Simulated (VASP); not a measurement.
Level of theory: PBE GGA, VASP's PBE PAW potentials (set 64) (plane waves; VASP 6.6.1).

VASP input:

**INCAR**
```
# general
SYSTEM  = HfC
PREC    = Accurate
ENCUT   = 600
LREAL   = F
LASPH   = T

# electronic loop
EDIFF   = 1E-7
NELM    = 100   # most electronic steps
ALGO    = Normal   # blocked Davidson
LMAXMIX = 6

# smearing
ISMEAR  = 1   # Methfessel-Paxton
SIGMA   = 0.1   # width (eV)

# functional
GGA     = PE   # PBE

# ions
ISIF    = 2

# output
LWAVE   = F
LCHARG  = F
```

**KPOINTS**
```
kpoints
0
G
  12 12 12
0 0 0
```

### POSCAR
```
HfC
3.2697030
  0.0000000000   0.7071068577   0.7071068577
  0.7106601585   0.0000000000   0.7071068577
  0.7106601585   0.7071068577   0.0000000000
Hf C
1 1
Cart
  0.0000000000   0.0000000000   0.0000000000
  0.7106601585   0.7071068577   0.7071068577
```

POTCAR, in this order: Hf_pv C (PBE.64 set). Program: vasp_std.

Unless said otherwise, spin-orbit coupling is left out, though it shifts the bands of the heavy elements here.

### Question
Estimate the energy per atom (σ→0), pressure, band gap (on the k-mesh).

### Answer

The energy per atom (σ→0) is -10.522 eV/atom. The band gap (on the k-mesh) is none (metal, semimetal or under 0.01 eV) and the pressure comes out as 2.39 GPa.

File OSZICAR:
```
...
DAV:   8    -0.210508009647E+02    0.62830E-02   -0.55857E-02  4021   0.237E+00    0.577E+00
DAV:   9    -0.210448166240E+02    0.59843E-02   -0.29043E-02  4096   0.102E+00    0.187E+00
DAV:  10    -0.210446069467E+02    0.20968E-03   -0.81276E-04  4259   0.254E-01    0.417E-01
DAV:  11    -0.210445947230E+02    0.12224E-04   -0.21062E-04  4147   0.103E-01    0.591E-02
DAV:  12    -0.210445925729E+02    0.21501E-05   -0.65990E-06  4157   0.239E-02    0.679E-02
DAV:  13    -0.210445917509E+02    0.82202E-06   -0.61245E-07  4322   0.754E-03    0.256E-03
DAV:  14    -0.210445917388E+02    0.12064E-07   -0.79913E-09  2081   0.997E-04
   1 F= -.21044592E+02 E0= -.21044547E+02  d E =-.135026E-03
```

The compound is HfC in the rock salt structure. This cell was strained or had an atom moved on purpose.
